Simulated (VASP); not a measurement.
```
CELL_PARAMETERS angstrom
      1.84750    -3.19996     0.00000
      1.84750     3.19996     0.00000
      0.00000     0.00000     5.54385
ATOMIC_POSITIONS crystal
  Mn 0.00000 0.00000 0.50000
  Mn 0.00000 0.00000 0.00000
  As 0.33333 0.66667 0.25000
  As 0.66667 0.33333 0.75000
```
Starting moments (μB, in the order of the record's atoms Mn Mn As As): 2.7 2.7 -0.1 -0.1.

Calculation: optB86b-vdW, VASP's PBE PAW potentials (set 64) (plane waves; VASP). Settings: 520 eV cut-off, 10×10×6 Γ-centred mesh, first-order Methfessel-Paxton smearing of 0.10 eV, potentials Mn_pv As.

**Question.** Give the stress tensor in GPa (positive for a compressed cell).

**Answer.** 
```
-4.63   0.00   0.00
 0.00  -4.63   0.00
 0.00   0.00  -4.75
```
The pressure is its mean diagonal, -4.67 GPa.

The compound is MnAs in the NiAs type structure. This cell is one point of a volume scan, at 1.06 of the reference volume.
